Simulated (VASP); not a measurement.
Output of a VASP run:

**OSZICAR**
```
       N       E                     dE             d eps       ncg     rms          rms(c)
DAV:   1     0.366557789798E+03    0.36656E+03   -0.20013E+04  1036   0.103E+03
DAV:   2    -0.122898658896E+02   -0.37885E+03   -0.37378E+03  1247   0.285E+02
DAV:   3    -0.371759361460E+02   -0.24886E+02   -0.24801E+02  1087   0.782E+01
DAV:   4    -0.375477873500E+02   -0.37185E+00   -0.37116E+00  1136   0.111E+01
DAV:   5    -0.375550180498E+02   -0.72307E-02   -0.72237E-02  1136   0.152E+00    0.337E+01
DAV:   6    -0.338130023558E+02    0.37420E+01   -0.11737E+01  1028   0.260E+01    0.135E+01
DAV:   7    -0.334855334851E+02    0.32747E+00   -0.27074E+00  1048   0.113E+01    0.807E+00
DAV:   8    -0.333298890235E+02    0.15564E+00   -0.34327E-01  1141   0.452E+00    0.182E+00
DAV:   9    -0.333270997226E+02    0.27893E-02   -0.29151E-02  1083   0.946E-01    0.700E-01
DAV:  10    -0.333257057941E+02    0.13939E-02   -0.29964E-03  1119   0.336E-01    0.544E-01
DAV:  11    -0.333255367075E+02    0.16909E-03   -0.12730E-03  1079   0.184E-01    0.127E-01
DAV:  12    -0.333254374063E+02    0.99301E-04   -0.19034E-04  1002   0.101E-01    0.283E-02
DAV:  13    -0.333254403530E+02   -0.29468E-05   -0.20867E-05  1126   0.242E-02    0.235E-02
DAV:  14    -0.333254398091E+02    0.54392E-06   -0.20057E-06   771   0.774E-03
   1 F= -.33325440E+02 E0= -.33325440E+02  d E =-.204289E-29
```

File OUTCAR:
```
------------------------ aborting loop because EDIFF is reached ----------------------------------------
  FORCE on cell =-STRESS in cart. coord.  units (eV):
  Direction    XX          YY          ZZ          XY          YZ          ZX
  --------------------------------------------------------------------------------------
  Total        3.6267294      3.6267285      1.0997267      0.0000000      0.0000000      0.0000000
  in kB       32.5590019     32.5589938      9.8728085      0.0000000      0.0000000      0.0000000
  external PRESSURE =      24.9969347 kB  Pullay stress =       0.0000000 kB
  volume of cell :      178.47
      direct lattice vectors                 reciprocal lattice vectors
     3.044000000  1.757454000  5.560000000     0.164257556  0.094834156  0.059952038
    -3.044000000  1.757454000  5.560000000    -0.164257556  0.094834156  0.059952038
     0.000000000 -3.514908000  5.560000000     0.000000000 -0.189668312  0.059952038
 POSITION                                       TOTAL-FORCE (eV/Angst)
 -----------------------------------------------------------------------------------
      0.00000      0.00000      0.00000         0.000000      0.000000     -0.000000
      0.89798     -1.95956      6.89440         0.512286      0.903594      0.386404
      1.24804      1.75745      6.89440        -1.038679     -0.008145      0.386404
     -2.14602      0.20211      6.89440         0.526393     -0.895450      0.386404
     -0.89798      1.95956      9.78560        -0.512286     -0.903594     -0.386404
     -1.24804     -1.75745      9.78560         1.038679      0.008145     -0.386404
      2.14602     -0.20211      9.78560        -0.526393      0.895450     -0.386404
 -----------------------------------------------------------------------------------
    total drift:                               -0.000000     -0.000000      0.000000
  FREE ENERGIE OF THE ION-ELECTRON SYSTEM (eV)
  ---------------------------------------------------
  free  energy   TOTEN  =       -33.3254398091 eV

  energy  without entropy=      -33.3254398091  energy(sigma->0) =      -33.32543981
```
(Selected blocks of OUTCAR.)

### POSCAR
```
WCl6
1
    3.0440000000     1.7574540000     5.5600000000
   -3.0440000000     1.7574540000     5.5600000000
    0.0000000000    -3.5149080000     5.5600000000
W Cl
1 6
Direct
  0.0000000000   0.0000000000   0.0000000000
  0.3750000000   0.0800000000   0.7850000000
  0.7850000000   0.3750000000   0.0800000000
  0.0800000000   0.7850000000   0.3750000000
  0.6250000000   0.9200000000   0.2150000000
  0.2150000000   0.6250000000   0.9200000000
  0.9200000000   0.2150000000   0.6250000000
```

Problem. Reconstruct the remaining input files.

Solution. This is not unique; one that fits is the input of the run itself, LDA (Ceperley-Alder, Perdew-Zunger), plane waves, VASP's LDA PAW potentials (set 64).

### KPOINTS
```
Automatic mesh
0
Gamma
4 4 4
0 0 0
```

### INCAR
```
SYSTEM=WCl6
PREC=Accurate; ENCUT=300; LREAL=F
LASPH=T
EDIFF=1E-6; NELM=100; ALGO=Normal
LMAXMIX=6
ISMEAR=0; SIGMA=0.05
ISIF=2
LWAVE=F; LCHARG=F
```

POTCAR, in this order: W_sv Cl (LDA.64 set). Program: vasp_std.

At this cut-off the stress carries a Pulay error, which pulls relaxed volumes low.

The structure comes from a measured WCl6 entry of the Crystallography Open Database, whose conditions weren't checked. The cell was not relaxed at this level. The run is one of a series of settings (GGA removed, POTCAR W_sv Cl (LDA.64 set) against the base run), some of them coarse on purpose.
